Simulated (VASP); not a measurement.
OSZICAR of a VASP run on ZrN (rock salt):

**OSZICAR**
```
       N       E                     dE             d eps       ncg     rms          rms(c)
DAV:   1     0.132616152963E+03    0.13262E+03   -0.94139E+03  2496   0.140E+03
DAV:   2    -0.133528669919E+02   -0.14597E+03   -0.13881E+03  3012   0.367E+02
DAV:   3    -0.201168154631E+02   -0.67639E+01   -0.66599E+01  3440   0.760E+01
DAV:   4    -0.203867718388E+02   -0.26996E+00   -0.26982E+00  3424   0.138E+01
DAV:   5    -0.203920969936E+02   -0.53252E-02   -0.53242E-02  3340   0.173E+00    0.217E+01
DAV:   6    -0.171589522204E+02    0.32331E+01   -0.16936E+01  3060   0.326E+01    0.916E+00
DAV:   7    -0.170807726168E+02    0.78180E-01   -0.11744E+00  3256   0.855E+00    0.621E+00
DAV:   8    -0.170609702057E+02    0.19802E-01   -0.22776E-01  2920   0.429E+00    0.101E+00
DAV:   9    -0.170546990748E+02    0.62711E-02   -0.57124E-02  3276   0.155E+00    0.449E-01
DAV:  10    -0.170543057229E+02    0.39335E-03   -0.44498E-03  2872   0.743E-01    0.211E-01
DAV:  11    -0.170542849306E+02    0.20792E-04   -0.33098E-04  2888   0.209E-01    0.365E-02
DAV:  12    -0.170542824656E+02    0.24650E-05   -0.73188E-06  3508   0.274E-02    0.695E-03
DAV:  13    -0.170542824509E+02    0.14667E-07   -0.62157E-07  2960   0.765E-03
   1 F= -.17054282E+02 E0= -.17053922E+02  d E =-.108232E-02
```

Q: Which electronic solver shows in the log?

A: It is blocked Davidson (ALGO = Normal, or the opening steps of other solvers). The INCAR had ALGO = Normal.

Q: Can the final energy be trusted as converged?

A: Self-consistency was reached. It stopped with EDIFF = 1E-7, NELM = 100 (vdW-DF-cx, plane waves, VASP's PBE PAW potentials (set 64)).

The compound is ZrN in the rock salt structure. This cell is one point of a volume scan, at 1.03 of the reference volume. The electron count is odd and the run is not spin-polarised, which forces a metal.
